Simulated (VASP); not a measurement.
Wanted: the native input for a VASP 6.6.1 run.

```
Task                   : single point
Functional             : PBEsol
Potentials or basis    : VASP PAW PBE potentials, release 64 (Pt, Br)
Cutoff                 : 520 eV
k mesh                 : 5 × 5 × 4
Occupations            : gaussian, width 0.05 eV
Spin                   : collinear spin, ferromagnetic start
Starting moments       : [0.5, 0.0, 0.0] μB
Fixed moment           : 1 μB
Hubbard terms          : Pt d U = 3 eV
Further INCAR settings : ALGO = Normal; EDIFF = 1e-06
```

The structure of PtBr2 lies in POSCAR:

```
PtBr2
1.0
    3.4753837400     -2.1304793700      0.0000000000
    3.4753837400      2.1304793700      0.0000000000
   -0.0034215600      0.0000000000      4.9010198600
Pt Br
1 2
Direct
    0.0000000000      0.0000000000      0.0000000000
    0.6879000000      0.6879000000      0.2889000000
    0.3121000000      0.3121000000      0.7111000000
```

The cell comes from a database or a generator and needn't be the stable form of this composition.

The input as run:

INCAR

```
  ALGO = Normal
  EDIFF = 1E-6
  ENCUT = 520
  GGA = PS
  ISIF = 2
  ISMEAR = 0
  ISPIN = 2
  LASPH = T
  LCHARG = F
  LDAU = T
  LDAUJ = 0 0
  LDAUL = 2 -1
  LDAUPRINT = 1
  LDAUTYPE = 2
  LDAUU = 3 0
  LMAXMIX = 4
  LORBIT = 11
  LREAL = F
  LWAVE = F
  MAGMOM = 0.5 0 0
  NELM = 60
  NUPDOWN = 1
  PREC = Accurate
  SIGMA = 0.05
```

KPOINTS

```
k-points
0
Gamma
  5 5 4
```

Potentials or basis: VASP PAW PBE potentials, release 64 (Pt, Br).

Launch:

```bash
$ cat potpaw_PBE.64/Pt/POTCAR potpaw_PBE.64/Br/POTCAR > POTCAR
$ mpirun -np 1 vasp_std > vasp.out
```

It gave:

```
Pressure                                              : -6.2 GPa
Largest force                                         : 1.344 eV/Å
Net moment                                            : 1.00 μB per cell
Site moments                                          : Pt +0.69; Br +0.12 μB
Valence electrons inside the program's atomic spheres : Pt 9.03; Br 4.73
```

Caveat: the PAW data sets were made with another functional, which shifts forces and pressure a little; the total moment is fixed, so each spin has its own Fermi level.

It took 34 s on 1 thread of AMD EPYC 9R45 96-Core Processor (Zen 5), with other jobs on the host, peak memory 0.21 GiB.
